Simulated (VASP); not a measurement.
A VASP calculation is set up with these files.

**KPOINTS**
```
Automatic mesh
0
Gamma
6 6 6
0 0 0
```

INCAR:
```
SYSTEM = Ni3Al
PREC = Accurate
ENCUT = 400
EDIFF = 1E-6
NELM = 100
ALGO = Normal
LREAL = .FALSE.
LASPH = .TRUE.
ISMEAR = 1
SIGMA = 0.1
GGA = PE
LMAXMIX = 4
ISPIN = 2
MAGMOM = 0.0 0.5 0.5 0.5
LORBIT = 10
LWAVE = .FALSE.
LCHARG = .FALSE.
ISIF = 2
```

**POSCAR**
```
Ni3Al
1
    3.6414000000     0.0000000000     0.0000000000
    0.0000000000     3.6414000000     0.0000000000
    0.0000000000     0.0000000000     3.6414000000
Al Ni
1 3
Cartesian
  0.0000000000   0.0000000000   0.0000000000
  0.0000000000   0.5000000000   0.5000000000
  0.5000000000   0.0000000000   0.5000000000
  0.5000000000   0.5000000000   0.0000000000
```

POTCAR, in this order: Al Ni (PBE.64 set). Program: vasp_std.

Output of the run:

### standard output
```
 POSCAR found type information on POSCAR AlNi
 POSCAR found :  2 types and       4 ions
 Reading from existing POTCAR
 Reading from existing POTCAR
 LDA part: xc-table for (Slater+PW92), standard interpolation

 -----------------------------------------------------------------------------
|                                                                             |
|           W    W    AA    RRRRR   N    N  II  N    N   GGGG   !!!           |
|           W    W   A  A   R    R  NN   N  II  NN   N  G    G  !!!           |
|           W    W  A    A  R    R  N N  N  II  N N  N  G       !!!           |
|           W WW W  AAAAAA  RRRRR   N  N N  II  N  N N  G  GGG   !            |
|           WW  WW  A    A  R   R   N   NN  II  N   NN  G    G                |
|           W    W  A    A  R    R  N    N  II  N    N   GGGG   !!!           |
|                                                                             |
|     The distance between some ions is very small. Please check the          |
|     nearest-neighbor list in the OUTCAR file.                               |
|     I HOPE YOU KNOW WHAT YOU ARE DOING!                                     |
|                                                                             |
 -----------------------------------------------------------------------------

 POSCAR, INCAR and KPOINTS ok, starting setup
 WAVECAR not read
 entering main loop
       N       E                     dE             d eps       ncg     rms          rms(c)

 -----------------------------------------------------------------------------
|                                                                             |
|     EEEEEEE  RRRRRR   RRRRRR   OOOOOOO  RRRRRR      ###     ###     ###     |
|     E        R     R  R     R  O     O  R     R     ###     ###     ###     |
|     E        R     R  R     R  O     O  R     R     ###     ###     ###     |
|     EEEEE    RRRRRR   RRRRRR   O     O  RRRRRR       #       #       #      |
|     E        R   R    R   R    O     O  R   R                               |
|     E        R    R   R    R   O     O  R    R      ###     ###     ###     |
|     EEEEEEE  R     R  R     R  OOOOOOO  R     R     ###     ###     ###     |
|                                                                             |
|     EDDAV: Call to ZHEGV failed. Returncode = 9 2 16                        |
|                                                                             |
|       ---->  I REFUSE TO CONTINUE WITH THIS SICK JOB ... BYE!!! <----       |
|                                                                             |
 -----------------------------------------------------------------------------
```

Problem. Read the log: what went wrong, and how is it fixed?

Solution. The cause: fractional coordinates stand under the word Cartesian. VASP stops with an error: EDDAV: Call to ZHEGV failed. Returncode = 9 2 16 ----> I REFUSE TO CONTINUE WITH THIS SICK JOB ... BYE!!! <---- To mend it, correct POSCAR.
POSCAR:
```
Ni3Al
1
    3.6414000000     0.0000000000     0.0000000000
    0.0000000000     3.6414000000     0.0000000000
    0.0000000000     0.0000000000     3.6414000000
Al Ni
1 3
Direct
  0.0000000000   0.0000000000   0.0000000000
  0.0000000000   0.5000000000   0.5000000000
  0.5000000000   0.0000000000   0.5000000000
  0.5000000000   0.5000000000   0.0000000000
```
The mended run (PBE GGA, plane waves, VASP's PBE PAW potentials (set 64)) converges, and its OSZICAR ends with
```
   1 F= -.21810534E+02 E0= -.21811075E+02  d E =0.162492E-02  mag=     0.7632
```

The compound is Ni3Al in the L1_2 structure. The cell was not relaxed at this level, atoms are displaced from their ideal sites.
